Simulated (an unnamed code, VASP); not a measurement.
# NaMgBr3: VASP beside the unnamed code, part 2 of 2

Aim: how closely do two programs agree when they are given the same cell, functional and k mesh? The cell is generated by rule, not measured, and may not be a known phase. The two relaxations start from unlike cells of this crystal (the structure described is the unnamed code's start), so only their ends are compared.

VASP 6.6.1 and the unnamed code.

So far: The starting structure; the unnamed code: relaxation of cell and atoms, PBE; VASP: relaxation of cell and atoms, PBE.

## Step 3: VASP: relaxation of cell and atoms, PBE (continued)

Level of this step: PBE; plane waves and PAW (Na_pv, Mg, Br); invented cell (VASP).

Numbers of over 12 decimals in the logs are rounded to 6 here.

OUTCAR, selected parts (step 3):

```text
ion  position               nearest neighbor table
   1  0.874  0.874  0.000-
   2  0.126  0.126  0.500-
   3  0.500  0.500  0.250-   5 2.66   6 2.66   7 2.68   9 2.68   7 2.68   9 2.68
   4  0.500  0.500  0.750-   5 2.66   6 2.66   8 2.68  10 2.68   8 2.68  10 2.68
   5  0.500  0.500  0.500-   3 2.66   4 2.66
   6  0.500  0.500  0.000-   3 2.66   4 2.66
   7  0.500  0.000  0.250-   3 2.68   3 2.68
   8  0.500  0.000  0.750-   4 2.68   4 2.68
   9  0.000  0.500  0.250-   3 2.68   3 2.68
  10  0.000  0.500  0.750-   4 2.68   4 2.68

  LATTYP: Found a base centered orthorhombic cell.
 ALAT       =     7.4224930984
 B/A-ratio  =     1.0449545685
 C/A-ratio  =     1.4324724579

 Subroutine GETGRP returns: Found  8 space group operations
 (whereof  4 operations were pure point group operations)

The static configuration has the point symmetry C_2v.
 The point group associated with its full space group is D_2h.

 Found     14 irreducible k-points:

   k-points           NKPTS =     14   k-points in BZ     NKDIM =     14   number of bands    NBANDS=     40

   dimension x,y,z NGX =    48 NGY =   48 NGZ =   90
   dimension x,y,z NGXF=    96 NGYF=   96 NGZF=  180

   ENCUT  =  600.0 eV  44.10 Ry    6.64 a.u.  10.72 10.72 21.24*2*pi/ulx,y,z

   NELECT =      60.0000    total number of electrons

 k-points in reciprocal lattice and weights: Automatic mesh
   0.00000000  0.00000000  0.00000000       0.031
   0.25000000 -0.00000000  0.00000000       0.125
   0.50000000 -0.00000000  0.00000000       0.062
   0.25000000  0.25000000  0.00000000       0.062
   0.50000000  0.25000000  0.00000000       0.125
  -0.25000000  0.25000000  0.00000000       0.062
   0.50000000  0.50000000  0.00000000       0.031
   0.00000000  0.00000000  0.50000000       0.031
   0.25000000 -0.00000000  0.50000000       0.125
[...]
-0.25000000  0.25000000  0.50000000       0.062
   0.50000000  0.50000000  0.50000000       0.031

 average (electrostatic) potential at core
       1 -49.2787       2 -49.2787       3 -41.3948       4 -41.3948       5 -64.4988
       6 -64.4988       7 -64.3174       8 -64.3174       9 -64.3174      10 -64.3174

 E-fermi :   0.9787

 k-point     1 :       0.0000    0.0000    0.0000
  band No.  band energies     occupation
    ...
     26      -1.1145      2.00000
     27      -0.9945      2.00000
     28      -0.8864      2.00000
     29      -0.7267      2.00000
     30      -0.7200      2.00000
     31       2.2314      0.00000
     32       3.2203      0.00000
     33       4.4783      0.00000
     34       5.0266      0.00000
     35       5.5491      0.00000
    ...

 k-point     2 :       0.2500   -0.0000    0.0000
  band No.  band energies     occupation
    ...
     26      -1.1708      2.00000
     27      -1.0452      2.00000
     28      -1.0387      2.00000
     29      -0.9437      2.00000
     30      -0.8024      2.00000
     31       3.1874      0.00000
     32       3.8229      0.00000
     33       4.9785      0.00000
     34       5.1431      0.00000
     35       6.1548      0.00000
    ...

 k-point     3 :       0.5000   -0.0000    0.0000
  band No.  band energies     occupation
    ...
     26      -1.3856      2.00000
     27      -1.3493      2.00000
     28      -1.0923      2.00000
     29      -0.9879      2.00000
     30      -0.4641      2.00000
     31       4.4191      0.00000
     32       4.9627      0.00000
     33       5.0463      0.00000
     34       5.6010      0.00000
     35       6.2509      0.00000
    ...

  Total       -0.0038003     -0.0038003     -0.0026225      0.0067680      0.0000000      0.0000000
  in kB       -0.0198722     -0.0198722     -0.0137130      0.0353904      0.0000000      0.0000000
  external PRESSURE =      -0.0178191 kB  Pullay stress =       0.0000000 kB

  energy-cutoff  :      600.00
  volume of cell :      306.40
      direct lattice vectors                 reciprocal lattice vectors
     5.369013998  0.116336881  0.000000000     0.186341427 -0.004037684  0.000000000
     0.116336881  5.369013998  0.000000000    -0.004037684  0.186341427  0.000000000
     0.000000000  0.000000000 10.634131294     0.000000000  0.000000000  0.094036830

 POSITION                                       TOTAL-FORCE (eV/Angst)
 -----------------------------------------------------------------------------------
      4.79357      4.79357      0.00000        -0.002658     -0.002658     -0.000000
      0.69178      0.69178      5.31707         0.002658      0.002658     -0.000000
      2.74268      2.74268      2.65853         0.000000      0.000000     -0.000000
      2.74268      2.74268      7.97560         0.000000     -0.000000     -0.000000
      2.74087      2.74087      5.31707         0.001600      0.001600     -0.000000
      2.74448      2.74448      0.00000        -0.001600     -0.001600     -0.000000
      2.80084      5.42718      2.65853         0.000000      0.000000     -0.000000
      2.80084      5.42718      7.97560         0.000000      0.000000      0.000000
      5.42718      2.80084      2.65853         0.000000     -0.000000      0.000000
      5.42718      2.80084      7.97560         0.000000      0.000000      0.000000
 -----------------------------------------------------------------------------------
    total drift:                               -0.000000      0.000000     -0.000000

  FREE ENERGIE OF THE ION-ELECTRON SYSTEM (eV)
  ---------------------------------------------------
  free  energy   TOTEN  =       -29.4115644599 eV

  energy  without entropy=      -29.4115644599  energy(sigma->0) =      -29.41156446

 reached required accuracy - stopping structural energy minimisation

 total charge
# of ion       s       p       d       tot
------------------------------------------
    1        0.024   5.958   0.000   5.982
    2        0.024   5.958   0.000   5.982
    3        0.127   0.109   0.034   0.269
    4        0.127   0.109   0.034   0.269
    5        1.603   3.311   0.006   4.921
    6        1.603   3.311   0.006   4.921
    7        1.603   3.300   0.005   4.908
    8        1.603   3.300   0.005   4.908
    9        1.603   3.300   0.005   4.908
   10        1.603   3.300   0.005   4.908
--------------------------------------------------
tot          9.919  31.958   0.101  41.978

[... 3 further parts left out ...]
```

The run keeps the 8 symmetry operations of its start, so it cannot find a distortion of lower symmetry.

## Step 4: Differences

Known differences besides the potentials themselves: fixed occupations in the unnamed code, narrow Gaussian smearing in VASP; the data sets hold 80 valence electrons in the unnamed code (on its default PAW (the set named soft_2) files) and 60 in VASP; the cutoff is 420 eV in the unnamed code and 600 eV in VASP; the unnamed code adds a Pulay correction to the stress that steers its cell, VASP none. Total energies have different zeros and are not compared.

Both answers:

```csv
quantity,unnamed code,VASP,difference
volume (Å³),307.38,306.40,+0.32 %
"edge a after relaxation, in the typed setting (Å)",5.377,5.370,+0.12 %
"edge c after relaxation, in the typed setting (Å)",10.643,10.634,+0.08 %
```

## Step 5: Summary of results

```json
{
 "difference in volume (relaxation of cell and atoms, PBE)": "0.32 %"
}
```

In words: The difference in volume is 0.32 % (relaxation of cell and atoms, PBE), within the 1.2 % picked in this series as the mark of a large difference, as far as the stopping tolerances let one tell. The data sets hold unlike numbers of valence electrons (80 in the unnamed code and 60 in VASP), so part of the differences may come from the potentials. How closely two codes agree says nothing of how well the functional describes the real material.

Measured cost of the runs behind these results (cell relaxation, PBE, NaMgBr3, 10 atoms, k-mesh 4×4×2), on shared hosts:

| program | cutoff | hardware | wall time |
| --- | --- | --- | --- |
| VASP | 600 eV | 2 MPI ranks of Intel Xeon Platinum 8259CL at 2.50GHz (Skylake/Cascade Lake) | not given |
| unnamed code | 420 eV | 4 threads of Arm Neoverse V2 | 21 s |

[Lines on the potential files, build, host, timing and source positions are cut from VASP's logs without a mark.]

[Logs are printed without paths, hosts, clocks, repeated set-up lines and the standing remarks that a program may print on its own settings, such as how far it seeks lower states.]

[Hosts, paths, dates, database ids (printed as entryN), source tags and the programs' standing remarks are cut or masked in the printed files.]

[VASP runs that did not converge can be left out without a line of their own.]
